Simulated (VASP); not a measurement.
Computed with LDA (Ceperley-Alder, Perdew-Zunger), VASP's LDA PAW potentials (set 64) (plane waves; VASP 6.6.1).

The input files of a VASP run:

INCAR:
```
! general
SYSTEM   =  MgSe
PREC     =  Accurate
ENCUT    =  300
LREAL    =  .FALSE.
LASPH    =  .TRUE.

! electronic loop
EDIFF    =  1E-6
NELM     =  100
ALGO     =  Normal
LMAXMIX  =  4

! smearing
ISMEAR   =  0
SIGMA    =  0.01

! ions
ISIF     =  2

! output
LWAVE    =  .FALSE.
LCHARG   =  .FALSE.
```

File KPOINTS:
```
K-points
0
G
5 5 3
```

File POSCAR:
```
MgSe
1
    4.2214700000     0.0000000000     0.0000000000
   -2.1107350000     3.6559000000     0.0000000000
    0.0000000000     0.0000000000     6.8167200000
Mg Se
2 2
Direct
  0.6666670000   0.3333330000   0.4983100000
  0.3333330000   0.6666670000   0.9983100000
  0.6666670000   0.3333330000   0.8766900000
  0.3333330000   0.6666670000   0.3766900000
```

POTCAR, in this order: Mg Se (LDA.64 set). Program: vasp_std.

The run wrote:

**OSZICAR**
```
       N       E                     dE             d eps       ncg     rms          rms(c)
DAV:   1     0.473433918444E+02    0.47343E+02   -0.43957E+03   240   0.685E+02
DAV:   2    -0.133578332021E+02   -0.60701E+02   -0.58467E+02   356   0.129E+02
DAV:   3    -0.176935959182E+02   -0.43358E+01   -0.43278E+01   304   0.404E+01
DAV:   4    -0.177402530375E+02   -0.46657E-01   -0.46645E-01   284   0.516E+00
DAV:   5    -0.177407939985E+02   -0.54096E-03   -0.54094E-03   304   0.547E-01    0.429E+00
DAV:   6    -0.170348851624E+02    0.70591E+00   -0.12654E+00   244   0.543E+00    0.263E+00
DAV:   7    -0.169340092422E+02    0.10088E+00   -0.36457E-01   280   0.293E+00    0.131E+00
DAV:   8    -0.169295104739E+02    0.44988E-02   -0.11615E-02   276   0.693E-01    0.235E-01
DAV:   9    -0.169294109282E+02    0.99546E-04   -0.21599E-04   308   0.966E-02    0.148E-01
DAV:  10    -0.169294811226E+02   -0.70194E-04   -0.33780E-04   272   0.923E-02    0.405E-02
DAV:  11    -0.169294753322E+02    0.57904E-05   -0.16221E-05   268   0.223E-02    0.167E-02
DAV:  12    -0.169294752892E+02    0.43002E-07   -0.40353E-06   288   0.108E-02
   1 F= -.16929475E+02 E0= -.16929475E+02  d E =-.294598E-46
```

### OUTCAR
```
------------------------ aborting loop because EDIFF is reached ----------------------------------------
  FORCE on cell =-STRESS in cart. coord.  units (eV):
  Direction    XX          YY          ZZ          XY          YZ          ZX
  --------------------------------------------------------------------------------------
  Total       -1.2681256     -1.2681254     -1.3032511      0.0000000      0.0000000      0.0000000
  in kB      -19.3125392    -19.3125364    -19.8474723      0.0000000      0.0000000      0.0000000
  external PRESSURE =     -19.4908493 kB  Pullay stress =       0.0000000 kB
  volume of cell :      105.20
      direct lattice vectors                 reciprocal lattice vectors
     4.221470000  0.000000000  0.000000000     0.236884308  0.136765229  0.000000000
    -2.110735000  3.655900000  0.000000000     0.000000000  0.273530458  0.000000000
     0.000000000  0.000000000  6.816720000     0.000000000  0.000000000  0.146698119
 POSITION                                       TOTAL-FORCE (eV/Angst)
 -----------------------------------------------------------------------------------
      2.11074      1.21863      3.39684         0.000000      0.000000     -0.007656
     -0.00000      2.43727      6.80520         0.000000     -0.000000     -0.007656
      2.11074      1.21863      5.97615         0.000000      0.000000      0.007656
     -0.00000      2.43727      2.56779        -0.000000     -0.000000      0.007656
 -----------------------------------------------------------------------------------
    total drift:                               -0.000778      0.000450     -0.001079
  FREE ENERGIE OF THE ION-ELECTRON SYSTEM (eV)
  ---------------------------------------------------
  free  energy   TOTEN  =       -16.9294752892 eV

  energy  without entropy=      -16.9294752892  energy(sigma->0) =      -16.92947529
```
(Selected blocks of OUTCAR.)

**OUTCAR**
```
 val. band max:        0.6293159646   @ k =   0.0000   0.0000   0.0000

 cond. band min:       3.0391129503   @ k =   0.0000   0.0000   0.0000


 Fermi energy:         0.7281319730

 k-point     1 :       0.0000    0.0000    0.0000
  band No.  band energies     occupation
      1     -11.0799      2.00000
      2     -10.4980      2.00000
      3      -2.6811      2.00000
      4       0.1248      2.00000
      5       0.1249      2.00000
      6       0.5695      2.00000
      7       0.5695      2.00000
      8       0.6293      2.00000
      9       3.0391      0.00000
     10       4.3530      0.00000
     11       7.2900      0.00000
     12       7.2900      0.00000

 k-point     2 :       0.2000   -0.0000    0.0000
  band No.  band energies     occupation
      1     -10.9224      2.00000
      2     -10.4225      2.00000
      3      -2.3937      2.00000
      4      -0.9889      2.00000
      5      -0.6194      2.00000
      6      -0.1731      2.00000
      7       0.4513      2.00000
      8       0.4525      2.00000
      9       4.3957      0.00000
     10       5.2939      0.00000
     11       6.8199      0.00000
     12       7.0556      0.00000

 k-point     3 :       0.4000   -0.0000    0.0000
  band No.  band energies     occupation
      1     -10.6037      2.00000
      2     -10.3333      2.00000
      3      -2.3069      2.00000
      4      -1.8101      2.00000
      5      -1.5135      2.00000
      6      -0.5417      2.00000
      7      -0.1353      2.00000
      8       0.2306      2.00000
      9       4.7350      0.00000
     10       5.1881      0.00000
     11       5.7221      0.00000
     12       7.4529      0.00000

 k-point     4 :       0.2000    0.2000    0.0000
  band No.  band energies     occupation
      1     -10.6779      2.00000
      2     -10.3412      2.00000
      3      -1.9788      2.00000
      4      -1.6984      2.00000
      5      -1.4890      2.00000
      6      -0.7133      2.00000
...
```

The structure comes from a computed database's MgSe entry (P6_3mc); how it stands against other phases isn't given here. The cell was not relaxed at this level.
